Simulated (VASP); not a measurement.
Runs of VASP 6.6.1 on PmTe. Symmetry: Pm-3m, No. 221, cubic system. Conventional cell: a = 3.763 Å, b = 3.763 Å, c = 3.763 Å, α = 90.00°, β = 90.00°, γ = 90.00°. Pm (site symmetry m-3m) has 8 Te at 3.26 Å as nearest neighbours. Te (site symmetry m-3m) is surrounded by 8 Pm at 3.26 Å. The cell comes from a database or a generator and needn't be the stable form of this composition.

```csv
level,spin,U,fixed moment (μB),gap on the mesh (eV),pressure (GPa),moment (μB)
PBEsol,"collinear, ferromagnetic start",-,4,-,3.1,4.00
PBEsol+U,"collinear, random start",Pm f U = 5 eV,-,none,5.0,4.97
PBEsol,"collinear, random start",-,-,none,3.6,4.97
PBEsol+U,"collinear, ferromagnetic start",Pm f U = 5 eV,0,-,3.1,0.00
PBEsol,"collinear, ferromagnetic start",-,-,none,3.6,4.97
PBEsol,"collinear, zero start",-,-,none,0.2,(a)
PBEsol+U,"collinear, ferromagnetic start",Pm f U = 5 eV,-,none,5.0,4.97
LDA+U,"collinear, ferromagnetic start",Pm f U = 3 eV,-,-,4.0,(b)
PBEsol+U,off,Pm f U = 5 eV,-,none,2.6,-
```

Alike in all rows: task single point; potentials or basis VASP PAW PBE potentials, release 64 (Pm, Te); cell as given; k mesh 5 × 5 × 5; cutoff (eV) 520; smearing gaussian 0.05 eV.

Problem. Estimate the missing entries.

Solution. (a) 0.06; (b) 4.87.

Caveats: the PAW data sets were made with another functional, which shifts forces and pressure a little; the magnetic or orbital state may not be the lowest (some runs); spin-orbit coupling is left out, which moves the levels of the heavy elements (some runs); the U is typed as a test and isn't derived for this compound (some runs); without U or exact exchange the f levels are misplaced, which can close gaps and shift moments and volumes (some runs); the total moment is fixed, so each spin has its own Fermi level (some runs); the moment is held away from its start (some runs).

A k mesh can miss the band edges, and the runs leave out spin-orbit coupling on Pm, Te.

A gap of «none» marks a metal or a gap under the smearing width.

Wall-clock times with 2 atoms in the input: LDA+U single point, 31 s; PBEsol single point (4 runs), 29 s to 2.8 min each; PBEsol+U single point (4 runs), 15 to 64 s each. They ran on one MPI rank of Intel Xeon Platinum 8259CL (Skylake/Cascade Lake). Launch command: `mpirun -np 1 vasp_std > vasp.out`. The times give a sense of scale, and aren't a controlled comparison. The hosts were shared with other jobs.
